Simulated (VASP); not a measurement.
Given:

```
SnS2
1.0
    1.83595    -3.17995     0.00000
    1.83595     3.17995     0.00000
    0.00000     0.00000     6.21858
Sn S
1 2
Direct
  0.00000   0.00000   0.00000
  0.33333   0.66667   0.23501
  0.66667   0.33333   0.76499
```

Method: r2SCAN meta-GGA, VASP's PBE PAW potentials (set 64) (plane waves; VASP). Settings: 480 eV cut-off, 6×6×4 Γ-centred mesh, Gaussian smearing of 0.050 eV, potentials Sn_d S.

Unless said otherwise, spin-orbit coupling is left out, though it shifts the bands of the heavy elements here.

Each row applies one change to this cell, which was relaxed at other settings and keeps the small stress of the first row; at a fixed cut-off the stress holds a Pulay part, so it need not integrate to ΔE exactly. Stress is in GPa, positive when the cell is compressed; gaps are those on the k-mesh, and 0.00 means metallic.

| change | ΔE (meV/atom) | σxx | σyy | σzz | largest shear component, with its sign (GPa) | largest force (eV/Å) | gap (eV) |
|---|---|---|---|---|---|---|---|
| none | 0.0 | 0.11 | 0.11 | 0.06 | 0.00 | 0.001 | 1.94 |
| biaxial strain of +0.5 % in the xy plane with the ions relaxed | 0.4 | -0.68 | -0.68 | 0.00 | 0.00 | 0.000 | 1.94 |
| biaxial strain of -2.0 % in the xz plane with the ions relaxed | 5.8 | 3.10 | 0.96 | 0.61 | 0.03 | 0.005 | 1.81 |
| shear strain γ_xy = -3.0 % | 3.2 | 0.14 | 0.24 | 0.07 | 1.43 | 0.007 | 1.74 |
| atom 1 (Sn) moved by 0.050 Å along x | 2.7 | 0.21 | 0.14 | 0.15 | 0.09 | 0.325 | 1.93 |
| atom 2 (S) moved by -0.075 Å along z | 10.0 | 1.46 | 1.46 | 2.69 | 0.00 | 0.803 | 2.01 |
| uniaxial strain of +3.0 % along y | 8.6 | -1.28 | -3.88 | -1.28 | -0.09 | 0.196 | 1.75 |
| atom 3 (S) moved by -0.200 Å along x | 27.3 | 0.67 | 0.42 | 1.07 | -2.93 | 0.886 | 1.66 |
| uniaxial strain of -1.0 % along z | 1.1 | 0.62 | 0.62 | 1.21 | 0.00 | 0.164 | 1.98 |

Failed runs are left out, and for metals the shear rows, which the mesh's noise covers.

The compound is SnS2 in the 1T layered structure.
